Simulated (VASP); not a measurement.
Output of a VASP run:

OSZICAR:
```
       N       E                     dE             d eps       ncg     rms          rms(c)
DAV:   1     0.155022191745E+03    0.15502E+03   -0.10786E+04  4368   0.172E+03
DAV:   2    -0.564691251130E+02   -0.21149E+03   -0.20582E+03  4854   0.511E+02
DAV:   3    -0.686404866453E+02   -0.12171E+02   -0.11765E+02  5214   0.117E+02
DAV:   4    -0.689448626344E+02   -0.30438E+00   -0.29674E+00  5176   0.162E+01
DAV:   5    -0.689503730018E+02   -0.55104E-02   -0.42946E-02  5202   0.176E+00    0.308E+01
DAV:   6    -0.599349205137E+02    0.90155E+01   -0.12026E+01  5108   0.402E+01    0.799E+00
DAV:   7    -0.607195656948E+02   -0.78465E+00   -0.80321E-01  4664   0.957E+00    0.669E+00
DAV:   8    -0.605707460675E+02    0.14882E+00   -0.35987E-01  4804   0.568E+00    0.249E+00
DAV:   9    -0.606226569645E+02   -0.51911E-01   -0.41735E-02  4610   0.210E+00    0.910E-01
DAV:  10    -0.606178215977E+02    0.48354E-02   -0.20695E-02  4888   0.102E+00    0.245E-01
DAV:  11    -0.606185919355E+02   -0.77034E-03   -0.86433E-04  4502   0.353E-01    0.176E-01
DAV:  12    -0.606183142376E+02    0.27770E-03   -0.99572E-04  5044   0.313E-01    0.410E-02
DAV:  13    -0.606183591864E+02   -0.44949E-04   -0.30427E-04  4736   0.167E-01    0.324E-02
DAV:  14    -0.606183675441E+02   -0.83577E-05   -0.61219E-05  4892   0.645E-02    0.100E-02
DAV:  15    -0.606183669382E+02    0.60583E-06   -0.52493E-06  4038   0.241E-02
   1 F= -.60618367E+02 E0= -.60617834E+02  d E =-.106631E-02  mag=     0.0000    -0.0000     0.0000
       N       E                     dE             ncg
```

OUTCAR:
```
------------------------ aborting loop because EDIFF is reached ----------------------------------------
  FORCE on cell =-STRESS in cart. coord.  units (eV):
  Direction    XX          YY          ZZ          XY          YZ          ZX
  --------------------------------------------------------------------------------------
  Total        0.1910758      0.1910758      0.1910758      0.0000000      0.0000000     -0.0000000
  in kB       14.9584845     14.9584845     14.9584845      0.0000000      0.0000000     -0.0000000
  external PRESSURE =      14.9584845 kB  Pullay stress =       0.0000000 kB
  volume of cell :       20.47
      direct lattice vectors                 reciprocal lattice vectors
     0.000000000  2.171032140  2.171032140    -0.230305204  0.230305204  0.230305204
     2.171032140  0.000000000  2.171032140     0.230305204 -0.230305204  0.230305204
     2.171032140  2.171032140  0.000000000     0.230305204  0.230305204 -0.230305204
 POSITION                                       TOTAL-FORCE (eV/Angst)
 -----------------------------------------------------------------------------------
      2.17103      2.17103      2.17103        -0.000000      0.000000      0.000000
      0.00000      0.00000      0.00000         0.000000     -0.000000     -0.000000
 -----------------------------------------------------------------------------------
    total drift:                                0.000000     -0.000000     -0.000000
  FREE ENERGIE OF THE ION-ELECTRON SYSTEM (eV)
  ---------------------------------------------------
  free  energy   TOTEN  =       -60.6183669382 eV

  energy  without entropy=      -60.6173006307  energy(sigma->0) =      -60.61783378

 Ion:    1  E_soc:     -0.0003583

 Ion:    2  E_soc:     -1.5046056
```
(Selected blocks of OUTCAR.)

### POSCAR
```
WN
1
    0.0000000000     2.1710321397     2.1710321397
    2.1710321397    -0.0000000000     2.1710321397
    2.1710321397     2.1710321397     0.0000000000
N W
1 1
Direct
  0.5000000000   0.5000000000   0.5000000000
  0.0000000000   0.0000000000   0.0000000000
```

Reconstruct the remaining input files.

One answer among several that fit: the input of the run itself, r2SCAN meta-GGA with spin-orbit coupling, plane waves, VASP's PBE PAW potentials (set 64).

### KPOINTS_OPT
```
k-points along high-symmetry lines
8
Line-mode
Reciprocal
  0.000000   0.000000   0.000000 ! GAMMA
  0.500000   0.000000   0.500000 ! X

  0.500000   0.000000   0.500000 ! X
  0.625000   0.250000   0.625000 ! U

  0.375000   0.375000   0.750000 ! K
  0.000000   0.000000   0.000000 ! GAMMA

  0.000000   0.000000   0.000000 ! GAMMA
  0.500000   0.500000   0.500000 ! L

  0.500000   0.500000   0.500000 ! L
  0.500000   0.250000   0.750000 ! W

  0.500000   0.250000   0.750000 ! W
  0.500000   0.000000   0.500000 ! X
```

KPOINTS:
```
Automatic mesh
0
Gamma
13 13 13
0 0 0
```

### INCAR
```
ALGO  =  Normal
EDIFF  =  1E-6
ENCUT  =  520
GGA_COMPAT  =  F
ISMEAR  =  0
LASPH  =  T
LCHARG  =  F
LMAXMIX  =  6
LMIXTAU  =  T
LREAL  =  F
LSORBIT  =  T
LWAVE  =  F
MAGMOM  =  0 0 0 0 0 0
METAGGA  =  R2SCAN
NELM  =  100
PREC  =  Accurate
SIGMA  =  0.05
SYSTEM  =  WN
```

POTCAR, in this order: N W_sv (PBE.64 set). Program: vasp_ncl.

The structure comes from a measured WN entry (Fm-3m) of the Crystallography Open Database, whose conditions weren't checked. It was relaxed first, which changed the volume by +16 %. VASP warned that the highest band is occupied, so more bands are needed.
